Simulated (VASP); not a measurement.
A cell of NiO (rock salt, AFM-II order) near equilibrium:

```yaml
crystal:
  lattice:
    - [4.18666, 2.08900, 2.08900]
    - [2.08900, 4.18666, 2.08900]
    - [2.08900, 2.08900, 4.18666]
  atoms:
    - { symbol: Ni, position: [0.00000, 0.00000, 0.00000], spin: 1.4 }
    - { symbol: Ni, position: [0.50000, 0.50000, 0.50000], spin: -1.4 }
    - { symbol: O, position: [0.25000, 0.25000, 0.25000] }
    - { symbol: O, position: [0.75000, 0.75000, 0.75000] }
```

The numbers are results of PBE GGA, VASP's PBE PAW potentials (set 64) (plane waves; VASP), not measurements.

```csv
run,ΔE (meV/atom),σxx,σyy,σzz,"largest shear component, with its sign (GPa)",largest force (eV/Å),gap (eV)
as it is,0.0,-0.19,-0.19,-0.19,-0.12,0.000,0.94
after one change,1.9,-1.93,-4.89,-1.93,-0.11,0.000,0.91
```
Stress is in GPa, positive when the cell is compressed; gaps are those on the k-mesh, and 0.00 means metallic.

Name the change that produced these shifts.
(A) isotropic strain of -0.5 %
(B) atom 1 (Ni) moved by 0.050 Å along x
(C) uniaxial strain of +1.5 % along y
(D) uniaxial strain of +1.5 % along z

C, uniaxial strain of +1.5 % along y

The compound is NiO in the rock salt, AFM-II order structure. The spin order is the one that the start imposed; others were not tried in this run.
